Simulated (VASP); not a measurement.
All values below come from PBEsol GGA, VASP's PBE PAW potentials (set 64) (plane waves; VASP). Each cell was relaxed at this level, without spin-orbit coupling.

Which of these comes out without a gap?
(A) PbI2, P-3m1 (164)
(B) Pt3Ti, Pm-3m (221)
(C) Li2Se, Fm-3m (225)
(D) CdF2, Fm-3m (225)

B, Pt3Ti, Pm-3m (221). The others have gaps of 2.88 eV (CdF2, Fm-3m (225)), 2.81 eV (Li2Se, Fm-3m (225)), 2.13 eV (PbI2, P-3m1 (164)).
